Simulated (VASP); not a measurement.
Consider the following.

```yaml
crystal:
  lattice:
    - [1.50317, -2.60356, 0.00000]
    - [1.50317, 2.60356, 0.00000]
    - [0.00000, 0.00000, 3.29822]
  atoms:
    - { symbol: Al, position: [0.00000, 0.00000, 0.00000] }
    - { symbol: B, position: [0.33333, 0.66667, 0.50000] }
    - { symbol: B, position: [0.66667, 0.33333, 0.50000] }
```

Calculation: PW91 GGA, VASP's PBE PAW potentials (set 64) (plane waves; VASP). Numerical set-up: 520 eV cut-off, 13×13×10 Γ-centred mesh, tetrahedra with Blöchl corrections, potentials Al B.

The cores are frozen, which limits the accuracy of field gradients.

### Question
Give the principal components of the electric field gradient (V/Å²) and the asymmetry η at each nucleus.

### Answer

```tsv
atom	Vxx	Vyy	Vzz	η
Al1	-0.3	-0.3	0.6	0.00
B2	-6.4	-6.4	12.8	0.00
B3	-6.4	-6.4	12.8	0.00
```

The compound is AlB2 in the AlB2 type structure. It was relaxed first.
